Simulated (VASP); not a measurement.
Level of theory: LDA (Ceperley-Alder, Perdew-Zunger), VASP's LDA PAW potentials (set 64) (plane waves; VASP).

A VASP calculation is set up with these files.

### INCAR
```
# general
SYSTEM = AlN
PREC   = Accurate
ENCUT  = 620
LREAL  = .FALSE.
LASPH  = .TRUE.

# electronic loop
EDIFF  = 1E-6
NELM   = 100
ALGO   = Normal

# smearing
ISMEAR = 0
SIGMA  = 0.05

# ions
IBRION = 2
NSW    = 40
ISIF   = 4
EDIFFG = -0.005

# output
LWAVE  = .FALSE.
LCHARG = .FALSE.
```

### KPOINTS
```
Automatic mesh
0
Gamma
9 9 5
0 0 0
```

POSCAR:
```
AlN
1.0
  1.5143665037  -2.6229597200   0.0000000000
  1.5143665037   2.6229597200   0.0000000000
  0.0000000000   0.0000000000   4.8503730007
Al N
2 2
Cart
  1.5143665037  -0.8743216553   2.4255261511
  1.5143665037   0.8743216553   0.0003396508
  1.5143665037  -0.8743216553   4.2776893359
  1.5143665037   0.8743216553   1.8525028355
```

POTCAR, in this order: Al N (LDA.64 set). Program: vasp_std.

What VASP printed:

OUTCAR:
```
 ion  position               nearest neighbor table
   1  0.667  0.333  0.500-   4 1.84   4 1.84   4 1.84   3 1.85   2 2.99   2 2.99   2 2.99   2 2.99
                             2 2.99   2 2.99
   2  0.333  0.667  0.000-   3 1.84   3 1.84   3 1.84   4 1.85   1 2.99   1 2.99   1 2.99   1 2.99
                             1 2.99   1 2.99
   3  0.667  0.333  0.882-   2 1.84   2 1.84   2 1.84   1 1.85
   4  0.333  0.667  0.382-   1 1.84   1 1.84   1 1.84   2 1.85
  LATTYP: Found a hexagonal cell.
 ALAT       =     3.0287330025
 C/A-ratio  =     1.6014528176
 Subroutine PRICEL returns:
 Original cell was already a primitive cell.
 Subroutine GETGRP returns: Found 12 space group operations
The static configuration has the point symmetry C_3v.
 The point group associated with its full space group is C_6v.
The dynamic configuration has the point symmetry C_3v.
 Subroutine INISYM returns: Found 12 space group operations
 Subroutine IBZKPT returns following result:
 Found     36 irreducible k-points:

 Following reciprocal coordinates:
            Coordinates               Weight
  0.000000  0.000000  0.000000      1.000000
  0.111111  0.000000  0.000000      6.000000
  0.222222  0.000000  0.000000      6.000000
...
```

### OSZICAR
```
       N       E                     dE             d eps       ncg     rms          rms(c)
DAV:   1     0.555411992470E+02    0.55541E+02   -0.85496E+03   864   0.139E+03
DAV:   2    -0.345119032178E+02   -0.90053E+02   -0.83188E+02  1264   0.231E+02
DAV:   3    -0.381391875214E+02   -0.36273E+01   -0.36125E+01  1140   0.506E+01
DAV:   4    -0.381627121025E+02   -0.23525E-01   -0.23521E-01   956   0.495E+00
DAV:   5    -0.381629764431E+02   -0.26434E-03   -0.26433E-03  1108   0.513E-01    0.128E+01
DAV:   6    -0.328708400527E+02    0.52921E+01   -0.18163E+01  1008   0.329E+01    0.459E+00
DAV:   7    -0.327944227095E+02    0.76417E-01   -0.64800E-01  1004   0.605E+00    0.286E+00
DAV:   8    -0.327406250161E+02    0.53798E-01   -0.79116E-02   952   0.282E+00    0.369E-01
DAV:   9    -0.327363090980E+02    0.43159E-02   -0.12592E-02  1080   0.836E-01    0.202E-01
DAV:  10    -0.327364336142E+02   -0.12452E-03   -0.59905E-04  1008   0.200E-01    0.101E-01
DAV:  11    -0.327363968949E+02    0.36719E-04   -0.79489E-05  1016   0.803E-02    0.186E-02
DAV:  12    -0.327363966916E+02    0.20328E-06   -0.91570E-07   672   0.879E-03
   1 F= -.32736397E+02 E0= -.32736397E+02  d E =-.327364E+02
       N       E                     dE             d eps       ncg     rms          rms(c)
DAV:   1    -0.327373741477E+02   -0.97725E-03   -0.37322E-02   868   0.186E+00    0.116E-01
DAV:   2    -0.327370627716E+02    0.31138E-03   -0.41165E-04  1088   0.194E-01    0.654E-02
DAV:   3    -0.327369071705E+02    0.15560E-03   -0.25567E-04  1060   0.142E-01    0.424E-03
DAV:   4    -0.327369085000E+02   -0.13295E-05   -0.16453E-05   936   0.370E-02    0.341E-03
DAV:   5    -0.327369083636E+02    0.13645E-06   -0.32572E-07   488   0.597E-03
   2 F= -.32736908E+02 E0= -.32736908E+02  d E =-.511672E-03
       N       E                     dE             d eps       ncg     rms          rms(c)
DAV:   1    -0.327370112064E+02   -0.10271E-03   -0.50376E-03   868   0.683E-01    0.427E-02
DAV:   2    -0.327369690342E+02    0.42172E-04   -0.55878E-05  1096   0.716E-02    0.240E-02
DAV:   3    -0.327369479811E+02    0.21053E-04   -0.34667E-05  1056   0.522E-02    0.158E-03
DAV:   4    -0.327369481567E+02   -0.17564E-06   -0.22072E-06   688   0.137E-02
   3 F= -.32736948E+02 E0= -.32736948E+02  d E =-.551465E-03
       N       E                     dE             d eps       ncg     rms          rms(c)
DAV:   1    -0.327371485992E+02   -0.20062E-03   -0.55420E-02   864   0.219E+00    0.400E-02
DAV:   2    -0.327371815758E+02   -0.32977E-04   -0.71043E-04  1028   0.232E-01    0.247E-02
DAV:   3    -0.327371596999E+02    0.21876E-04   -0.21473E-05  1048   0.496E-02    0.102E-02
DAV:   4    -0.327371571372E+02    0.25627E-05   -0.14731E-05  1056   0.329E-02    0.368E-03
DAV:   5    -0.327371570447E+02    0.92507E-07   -0.10247E-06   456   0.103E-02
   4 F= -.32737157E+02 E0= -.32737157E+02  d E =-.208888E-03
       N       E                     dE             d eps       ncg     rms          rms(c)
DAV:   1    -0.327371606110E+02   -0.34738E-05   -0.78604E-04   864   0.261E-01    0.468E-03
DAV:   2    -0.327371610404E+02   -0.42945E-06   -0.97752E-06  1012   0.274E-02
   5 F= -.32737161E+02 E0= -.32737161E+02  d E =-.212884E-03
```

OUTCAR:
```
------------------------ aborting loop because EDIFF is reached ----------------------------------------
  FORCE on cell =-STRESS in cart. coord.  units (eV):
  Direction    XX          YY          ZZ          XY          YZ          ZX
  --------------------------------------------------------------------------------------
  Total        3.4611080      3.4611080      3.4622037      0.0000000      0.0000000      0.0000000
  in kB      143.9123241    143.9123234    143.9578811      0.0000000      0.0000000      0.0000000
  external PRESSURE =     143.9275095 kB  Pullay stress =       0.0000000 kB
  volume of cell :       38.53
      direct lattice vectors                 reciprocal lattice vectors
     1.517277549 -2.628001797  0.000000000     0.329537599 -0.190258622 -0.000000000
     1.517277549  2.628001797 -0.000000000     0.329537599  0.190258622  0.000000000
     0.000000000 -0.000000000  4.831779028     0.000000000  0.000000000  0.206963107
  FREE ENERGIE OF THE ION-ELECTRON SYSTEM (eV)
  ---------------------------------------------------
  free  energy   TOTEN  =       -32.7371610404 eV

  energy  without entropy=      -32.7371610404  energy(sigma->0) =      -32.73716104

 reached required accuracy - stopping structural energy minimisation
```
(Selected blocks of OUTCAR.)

**CONTCAR**
```
AlN
   1.00000000000000
     1.5172775489086756   -2.6280017969436393    0.0000000000000000
     1.5172775489086756    2.6280017969436393   -0.0000000000000000
     0.0000000000000000   -0.0000000000000000    4.8317790283819102
  Al              N
     2     2
Direct
     0.6666669999999968    0.3333330000000032    0.4992551486209101
     0.3333330000000032    0.6666669999999968    0.9992551486209101
     0.6666669999999968    0.3333330000000032    0.8827448513790878
     0.3333330000000032    0.6666669999999968    0.3827448513790878
```

The compound is AlN in the wurtzite structure. This cell is one point of a volume scan, at 0.94 of the reference volume. Symmetry was kept, so distortions that lower it aren't found.
